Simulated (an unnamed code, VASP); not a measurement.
## SnO in two plane-wave programs

Aim: how closely do two programs agree when they are given the same cell, functional and k mesh? The cell is generated by rule, not measured, and may not be a known phase. The two relaxations start from unlike cells of this crystal (the structure described is the unnamed code's start), so only their ends are compared.

Program: the unnamed code. Level of theory: plane waves, with VASP 6.6.1 beside it; PBEsol. Results are calculated unless marked as measured.

The structure was built from a prototype and need not be the compound's stable phase.

### Step 1. The structure

The structure is orthorhombic, space group Pmma (No. 51). Conventional cell: a = 4.357 Å, b = 3.081 Å, c = 4.357 Å, α = 90.00°, β = 90.00°, γ = 90.00°. Sn has 6 O at 2.29 to 2.70 Å nearest. O has 6 Sn at 2.29 to 2.70 Å nearest. Farther neighbours and most contacts between anions are not listed.

### Step 2. The unnamed code: relaxation of cell and atoms, PBEsol

The unnamed code runs on its default PAW (the set named soft_2) files.

The relaxed volume is the usual yardstick between codes: in a stiff, nearly cubic crystal its relative difference is about their pressure difference at one cell divided by the bulk modulus.

The input, input.yaml:

```yaml
crystal:
  lattice:
    - [-3.0805550157, 0.0, 0.0]
    - [0.0, -3.0805550157, -3.0805550157]
    - [0.0, -3.0805550157, 3.0805550157]
  atoms:
    - { symbol: Sn, position: [0.0, -0.0075752478, 0.0] }
    - { symbol: Sn, position: [0.0, 0.5075752478, 0.5] }
    - { symbol: O, position: [0.5, -0.1032924424, 0.5] }
    - { symbol: O, position: [0.5, 0.6032924424, 0.0] }
kpoints:
  mp_grid: { grid: [12, 8, 8] }
hamiltonian:
  xc: pbesol
scf:
  occupations: { method: methfessel_paxton, width: 0.15 }
output:
  forces: true
  stress: true
  eigenvalues: true
  write_density: true
  write_potential: true
  elf: true
  volumetric_format: npy
relax:
  adjacent_minimum: "off"
  f_tol: 0.002
  max_steps: 120
  cell: { stress_tol: 0.03 }
```

The run is started by

```console
$ dft run input.yaml --threads 4 --pin off --max-ram 7168MiB --backend cpu --events-out ev --progress --plain --runs-dir out
```

Numbers of over 12 decimals in the logs are rounded to 6 here.

Output:

```text
Engine: dft, aarch64-unknown-linux-gnu
Pseudopotentials: kind: paw
Pseudopotential: Sn, paw, valence charge 14, recommended cutoff 420 eV (normal), Sn.paw
Pseudopotential: O, paw, valence charge 6, recommended cutoff 420 eV (normal), O.paw
Functional definition: PBEsol
  exchange = pbesol_x
  correlation = pbesol_c
Crystal: 4 atoms, lattice volume = 58.468 Å³
Basis set: ecut = 420 eV, 1139 PW (Γ), exchange–correlation on 48×60×60 points (8 copies of the dense FFT grid, shifted against one another)
Bands: 24, of which v1, the nominal top of the filled ones, is band 20 counted from 1 (19 counted from 0)
Symmetry: 8 space group operations
Space group: Pmma (ITA 51), of the structure as read, at distance tolerance 3.9e-5 Å
k-points: 175 of 768
Non-local potential: Sn, projectors of the file, l = 0: 2, l = 1: 2, l = 2: 2, l = 3: 2
Non-local potential: O, projectors of the file, l = 0: 2, l = 1: 2, l = 2: 1
PAW form: soft (Blöchl's): semilocal exchange-correlation on the pseudo side does not see the compensation charge
PAW frozen core: Sn, regenerated for the run's functional, and the local potential with it (the file was generated under x = pbe(κ = 0.804, μ = 0.219515), c = pbe(β = 0.066725))
PAW frozen core: O, regenerated for the run's functional, and the local potential with it (the file was generated under x = pbe(κ = 0.804, μ = 0.219515), c = pbe(β = 0.066725))
PAW one-centre angular grid: Sn, 590 points (default); XC on 64 Gauss nodes
PAW one-centre angular grid: O, 110 points (default); XC on 64 Gauss nodes
Initial density: superposition of atomic densities (neutral atoms: chi_scale 0, normalization atom), corrected by the library's trained network
Initial wavefunctions: pseudopotential atomic-orbital guess
Functional: x = pbesol(κ = 0.804, μ = 0.123457), c = pbesol(β = 0.046)
SCF iter   1: F=—  HF=-13018.754401 eV  |F-HF|=—  |Δ(HF+E_count)|=         —  Δρ=1.44e-2  dr2=1.04e-1  ethr=1.77e-3  ⟨swp⟩=5.6  Hψ=19059  notcnv=0
preconditioner: auto → Kerker (q_TF=auto, 2.561 Å⁻¹)  [metal: Δε(μ)=0.001 eV  Ē_g=17.351 eV  σ=0.150 eV  W_gap=0.01  n_scr=18 (ndim 8)  ℏωp=30.7 eV  f_vac=0.000  D(μ)=0.22/eV (n_scr^D=0)]
SCF iter   2: F=—  HF=-13018.732523 eV  |F-HF|=—  |Δ(HF+E_count)|=   2.19e-2  S|Δr|=    0.00e0  Δρ=5.84e-3  dr2=1.96e-2  ethr=2.60e-4  ⟨swp⟩=1.0  Hψ=5600  notcnv=0
SCF iter   3: F=—  HF=-13018.728263 eV  |F-HF|=—  |Δ(HF+E_count)|=   4.26e-3  S|Δr|=    0.00e0  Δρ=9.26e-4  dr2=5.56e-4  ethr=4.89e-5  ⟨swp⟩=2.2  Hψ=5742  notcnv=0
SCF iter   4: F=—  HF=-13018.728207 eV  |F-HF|=—  |Δ(HF+E_count)|=   5.59e-5  S|Δr|=    0.00e0  Δρ=1.86e-4  dr2=2.39e-5  ethr=1.39e-6  ⟨swp⟩=3.0  Hψ=8256  notcnv=0
SCF iter   5: F=—  HF=-13018.728123 eV  |F-HF|=—  |Δ(HF+E_count)|=   8.42e-5  S|Δr|=    0.00e0  Δρ=8.28e-5  dr2=7.72e-6  ethr=5.98e-8  ⟨swp⟩=2.0  Hψ=6114  notcnv=0
SCF iter   6: F=—  HF=-13018.728121 eV  |F-HF|=—  |Δ(HF+E_count)|=   1.86e-6  S|Δr|=    0.00e0  Δρ=2.22e-5  dr2=5.22e-7  ethr=1.93e-8  ⟨swp⟩=2.0  Hψ=5454  notcnv=0
SCF iter   7: F=-13018.728121 eV  HF=-13018.728121 eV  |F-HF|=2.66e-9  |Δ(HF+E_count)|=   4.60e-8  S|Δr|=    0.00e0  Δρ=5.46e-6  dr2=2.23e-8  ethr=2.50e-10  ⟨swp⟩=10.4  Hψ=29959  notcnv=0
SCF 1 converged in 7 iterations: F = -13018.728121 eV  dr2 = 2.23e-8
  greatest PAW one-centre occupation: 0.993 electrons in one spin orbital (limit 2), on the Sn atom at site 1 (counted from 0), in its partial waves of l = 2
relax step   1: F+E_penalty+E_count = -13018.72812098 eV  Δ(F+E_penalty+E_count) = +0.000e0 eV  max|allowed force component| = 1.554e-1 eV/Å  Δτ_max = 0.0000 Å  P = +4.292 GPa  Ω = 58.468 Å³  (7 SCF iters, dr2 threshold 1.00e-7 eV, accepted)
[...]
relax step  22: F+E_penalty+E_count = -13019.07875454 eV  Δ(F+E_penalty+E_count) = -4.209e-6 eV  max|allowed force component| = 1.162e-3 eV/Å  Δτ_max = 0.0000 Å  P = -0.002 GPa  Ω = 67.185 Å³  stress off target by 3.20e-2 GPa  SCF on the basis re-selected at this cell (its energy is not comparable with the rows above)  (5 SCF iters)
[...]
relax step  23: F+E_penalty+E_count = -13019.07888567 eV  Δ(F+E_penalty+E_count) = -1.311e-4 eV  max|allowed force component| = 3.153e-5 eV/Å  Δτ_max = 0.0003 Å  P = +0.002 GPa  Ω = 67.153 Å³  energy of the carried Pulay correction = +1.124e-4 eV  (5 SCF iters, dr2 threshold 2.57e-9 eV, accepted)
[...]
relax step  24: F+E_penalty+E_count = -13019.07875303 eV  Δ(F+E_penalty+E_count) = +1.326e-4 eV  max|allowed force component| = 2.756e-5 eV/Å  Δτ_max = 0.0000 Å  P = -0.001 GPa  Ω = 67.153 Å³  stress off target by 1.50e-2 GPa  SCF on the basis re-selected at this cell (its energy is not comparable with the rows above)  (6 SCF iters)
basis re-selected at this cell: Δ(F+E_penalty+E_count) = +1.326e-4 eV, ΔP = -0.003 GPa vs the last step (what re-selecting the basis moved, of the pressure what is left beyond the Pulay correction that the steps carried, after the strain that the cell walked since its last selection, with what the two solves' SCF thresholds leave and, on support functions, any second-order correction that the steps lacked; it is no m [...]
SCF converged after 6 iterations
Stability not checked: this state was not tested for a lower state beside it, because cold or Methfessel-Paxton smearing, or corrected tetrahedra, fill the levels in a way that the test cannot read (fill_not_monotonic; see scf.lower_state_search)
Free energy (F): -13019.078753 eV
Harris-Foulkes:  -13019.078753 eV  (|F-HF|=0.00e0)
Internal energy: -13019.078880 eV  (E = F + TS)
E sigma→0 (E₀):  -13019.078785 eV
Entropy (-TS):   0.000127 eV (0.032 meV/atom)
Fermi energy:    9.759024 eV
Step filling:    the computed levels leave a gap of 0.0597 eV = 0.4 smearing widths at the electron count; against every level under it full and every level over it empty, smearing changes F+E_penalty+E_count by +0.077 meV and its σ→0 estimate by +0.045 meV
--- Per-component energies (eV) ---
  E_band       = -169.756524
  E_kinetic    = 719.705132
  E_local      = -2556.872775  (includes V_loc(G=0)·N_el)
  E_nonlocal   = 35.402964
  E_hartree    = 1393.383806
  E_xc         = -905.293396
  E_vxc        = -381.746959  (∫ρ·V_xc dr)
  E_paw        = -8429.894866  (= ΣΔE_a)
  E_vpaw       = -773.017170  (= ΣTr[D̂ρ^β])
  E_aug_tail   = 0.004722  (compensation charges beyond the density's cutoff)
  E_ewald      = -3276.154722
  E_core_change = 0.640255  (= ΣΔE_core)
  E_smearing   = 0.000127  (= −TS)
  E_closure    = 0.000000  (closes the sum)
  Σ components = -13019.078753   (vs F -13019.078753, Δ=0.00e0)
--- Forces (eV/Å), atoms counted from 1 ---
  atom   1  Sn    -0.00000000    -0.00002756    -0.00002756
  atom   2  Sn     0.00000000     0.00002756     0.00002756
  atom   3  O     -0.00000000    -0.00002618    -0.00002618
  atom   4  O      0.00000000     0.00002618     0.00002618
  max |Σ_I F_I| component: 0.00e0 eV/Å
--- Stress (GPa, compression-positive) ---
       -0.001900      -0.000000      -0.000000
       -0.000000      -0.001135       0.013902
       -0.000000       0.013902      -0.001135
  P = ⅓ Tr σ = -0.0014 GPa (-0.014 kbar)
--- Band table (eV; the first three rows and the last of 175) ---
  k-point 0: bands = [... 16 lower, 7.0312, 7.7183, 8.0034, 8.5699, 12.1162, 12.9649, 14.9348, 17.3357]
  k-point 1: bands = [... 16 lower, 7.0735, 7.9458, 7.9738, 8.3468, 12.0675, 12.9181, 14.6574, 16.6028]
  k-point 2: bands = [... 16 lower, 7.1928, 7.8269, 7.8856, 8.3943, 11.8742, 12.7294, 14.1919, 15.5971]
  k-point 174: bands = [... 16 lower, 7.2360, 7.2360, 7.9136, 7.9136, 11.8333, 11.8333, 13.7504, 13.7504]
--- Relaxed structure (19 steps of the walk, 18 accepted, 5 SCFs on fresh bases) ---
  F+E_penalty+E_count = -13019.07875303 eV   max|allowed force component| = 2.756e-5 eV/Å   (the final SCF, on the basis selected at the relaxed cell)
  cell:  # Å, volume = 67.1526 Å³
    - [-2.922465, 0, 0]
    - [0, -3.607814, -3.607814]
    - [0, -3.184488, 3.184488]
  atoms:
    - { symbol: Sn, position: [0, -0.038894, 0.0] }
    - { symbol: Sn, position: [0, 0.538894, 0.500000] }
    - { symbol: O, position: [0.5, -0.130360, 0.5] }
    - { symbol: O, position: [0.5, 0.630360, 0.0] }
```

Run time: 81 s. Hardware: 4 threads of Arm Neoverse V2, shared host.

### Step 3. VASP: relaxation of cell and atoms, PBEsol

Its own start cell and the same functional, mesh and smearing now go to VASP, with its own data sets.

Lines of VASP's logs that name or quote its potential files are left out.

The input, INCAR:

```
SYSTEM = SnO
PREC = Accurate
ENCUT = 600
EDIFF = 1E-07
NELM = 120
ISMEAR = 1
SIGMA = 0.15
LREAL = .FALSE.
ALGO = Normal
GGA = PS
NBANDS = 26
LORBIT = 11
LWAVE = .FALSE.
LCHARG = .FALSE.
ISIF = 3
IBRION = 2
NSW = 80
EDIFFG = -0.005
LASPH = .TRUE.
GGA_COMPAT = .FALSE.
NELMIN = 4
KPAR = 2
```

The input, POSCAR:

```
SnO
1.0
   -2.9201569471      0.0000000000      0.0000000000
    0.0000000000     -3.5822648108     -3.5822648108
    0.0000000000     -3.1540897085      3.1540897085
Sn O
2 2
Direct
    0.0000000000      0.9644838586      0.0000000000
    0.0000000000      0.5355161414      0.5000000000
    0.5000000000      0.8732339511      0.5000000000
    0.5000000000      0.6267660489      0.0000000000
```

The input, KPOINTS:

```
Automatic mesh
0
Gamma
12 8 8
0 0 0
```

PAW data sets: Sn_d and O (PBE family, release 64).

The run is started by

```console
$ mpirun -np 2 vasp_std
```

Output:

```text
[banner, memory and clock lines left out]
running    2 mpi-ranks, on    1 nodes
 distrk:  each k-point on    1 cores,    2 groups
 distr:  one band on    1 cores,    1 groups

 POSCAR found type information on POSCAR SnO
 POSCAR found :  2 types and       4 ions
|                                                                             |
|               ----> ADVICE to this user running VASP <----                  |
|                                                                             |
|     You enforced a specific xc type in the INCAR file but a different       |
|     [... a line on the potential file left out ...]
|     I HOPE YOU KNOW WHAT YOU ARE DOING!                                     |
|                                                                             |

 LDA part: xc-table for (Slater+PW92), standard interpolation
 POSCAR, INCAR and KPOINTS ok, starting setup
 FFT: planning ... GRIDC
 FFT: planning ... GRID_SOFT
 FFT: planning ... GRID
 WAVECAR not read
 entering main loop
       N       E                     dE             d eps       ncg     rms          rms(c)
DAV:   1     0.436119100089E+03    0.43612E+03   -0.21806E+04  9298   0.263E+03
DAV:   2     0.411289254495E+02   -0.39499E+03   -0.38382E+03  9572   0.586E+02
DAV:   3    -0.222550143840E+02   -0.63384E+02   -0.61933E+02 10834   0.199E+02
DAV:   4    -0.252311540842E+02   -0.29761E+01   -0.29629E+01 10236   0.456E+01
DAV:   5    -0.253061725402E+02   -0.75018E-01   -0.74985E-01 10842   0.766E+00    0.106E+01
DAV:   6    -0.221773028464E+02    0.31289E+01   -0.20651E+01 14572   0.532E+01    0.588E+00
DAV:   7    -0.219457833062E+02    0.23152E+00   -0.26584E+00 10986   0.103E+01    0.230E+00
DAV:   8    -0.219025391672E+02    0.43244E-01   -0.34094E-01  9718   0.386E+00    0.662E-01
DAV:   9    -0.218923730534E+02    0.10166E-01   -0.34612E-02 15046   0.173E+00    0.202E-01
DAV:  10    -0.218929812540E+02   -0.60820E-03   -0.60597E-03 11680   0.800E-01    0.104E-01
DAV:  11    -0.218928444327E+02    0.13682E-03   -0.13475E-03 13544   0.278E-01    0.268E-02
DAV:  12    -0.218928412435E+02    0.31892E-05   -0.11901E-04  9734   0.835E-02    0.158E-02
DAV:  13    -0.218928401140E+02    0.11295E-05   -0.17106E-05  9952   0.290E-02    0.380E-03
DAV:  14    -0.218928398974E+02    0.21652E-06   -0.79306E-07 11408   0.756E-03    0.829E-04
DAV:  15    -0.218928399041E+02   -0.66630E-08   -0.88788E-08  4916   0.227E-03
   1 F= -.21892840E+02 E0= -.21892935E+02  d E =-.218928E+02
[... from here on, the cycles between the ionic steps are left out ...]
   2 F= -.21892896E+02 E0= -.21892991E+02  d E =-.561081E-04
   3 F= -.21892901E+02 E0= -.21892996E+02  d E =-.615843E-04
   5 F= -.21893034E+02 E0= -.21893126E+02  d E =-.132486E-03
   6 F= -.21893142E+02 E0= -.21893231E+02  d E =-.240732E-03
   7 F= -.21893134E+02 E0= -.21893222E+02  d E =-.232261E-03
   8 F= -.21893178E+02 E0= -.21893267E+02  d E =-.443986E-04
   9 F= -.21893205E+02 E0= -.21893294E+02  d E =-.709856E-04
  10 F= -.21893186E+02 E0= -.21893276E+02  d E =-.526014E-04
  11 F= -.21893209E+02 E0= -.21893298E+02  d E =-.753451E-04
  12 F= -.21893209E+02 E0= -.21893299E+02  d E =-.753444E-04
  13 F= -.21893209E+02 E0= -.21893299E+02  d E =-.753490E-04
  14 F= -.21893209E+02 E0= -.21893299E+02  d E =-.753579E-04
 curvature:  -4.77 expect dE=-0.261E-04 dE for cont linesearch -0.915E-08
 ZBRENT: accuracy reached
 trial: gam=-0.00561 g(F)=  0.392E-05 g(S)=  0.154E-05 ort = 0.125E-05 (trialstep = 0.490E+00)
 search vector abs. value=  0.548E-05
 bond charge predicted
       N       E                     dE             d eps       ncg     rms          rms(c)
DAV:   1    -0.218932120732E+02   -0.29438E-05   -0.26225E-04 10006   0.115E-01    0.753E-03
DAV:   2    -0.218932117319E+02    0.34132E-06   -0.96246E-06 12168   0.308E-02    0.415E-03
DAV:   3    -0.218932112900E+02    0.44192E-06   -0.66997E-07 11334   0.104E-02    0.180E-03
DAV:   4    -0.218932112684E+02    0.21520E-07   -0.23776E-07  7248   0.437E-03
  15 F= -.21893211E+02 E0= -.21893301E+02  d E =-.216149E-05
 trial-energy change:   -0.000002  1 .order   -0.000002   -0.000003   -0.000001
 step:   1.0977(harm=  1.0977)  dis= 0.00021  next Energy=   -21.893212 (dE=-0.299E-05)
 reached required accuracy - stopping structural energy minimisation
```

[end of part 1 of 2]

[Lines on the potential files, build, host, timing and source positions are cut from VASP's logs without a mark.]

[Logs are printed without paths, hosts, clocks, repeated set-up lines and the standing remarks that a program may print on its own settings, such as how far it seeks lower states.]

[Hosts, paths, dates, database ids (printed as entryN), source tags and the programs' standing remarks are cut or masked in the printed files.]

[VASP runs that did not converge can be left out without a line of their own.]
